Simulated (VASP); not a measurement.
VASP runs on HgTe (zinc blende) share one base input (PBE GGA, plane waves, VASP's PBE PAW potentials (set 64)) and change the settings named in each case.

### INCAR
```
SYSTEM = HgTe
PREC = Accurate
ENCUT = 400
EDIFF = 1E-6
NELM = 100
ALGO = Normal
LREAL = .FALSE.
LASPH = .TRUE.
ISMEAR = 0
SIGMA = 0.05
GGA = PE
LMAXMIX = 6
LWAVE = .FALSE.
LCHARG = .FALSE.
ISIF = 2
```

KPOINTS:
```
Automatic mesh
0
Gamma
6 6 6
0 0 0
```

File POSCAR:
```
HgTe
1.0
  0.0000000000   3.2946000000   3.2946000000
  3.2946000000   0.0000000000   3.2946000000
  3.2946000000   3.2946000000   0.0000000000
Hg Te
1 1
Cart
  0.0000000000   0.0000000000   0.0000000000
  1.6473000000   1.6473000000   1.6473000000
```

POTCAR, in this order: Hg Te (PBE.64 set). Program: vasp_std.

```csv
change,pressure (GPa),electronic steps
base run,1.12,13
EDIFF = 1E-2,0.54,8
EDIFF = 1E-3,1.20,9
EDIFF = 1E-4,1.18,9
EDIFF = 1E-5,1.13,12
EDIFF = 1E-8,1.13,18
```

At EDIFF = 1E-2 the electronic loop stops before the pressure has settled: it gives 0.54 GPa, against 1.12 GPa in the base run.

 

Unless said otherwise, spin-orbit coupling is left out, though it shifts the bands of the heavy elements here.

Left out are runs that ran out of time, are held back, or changed the cell or the kind of run, fixed moments of cells without a moment, rows past the twelfth, gaps on odd meshes, pressures of charged cells and columns that move by less than the noise.

The compound is HgTe in the zinc blende structure. The cell was not relaxed at this level.
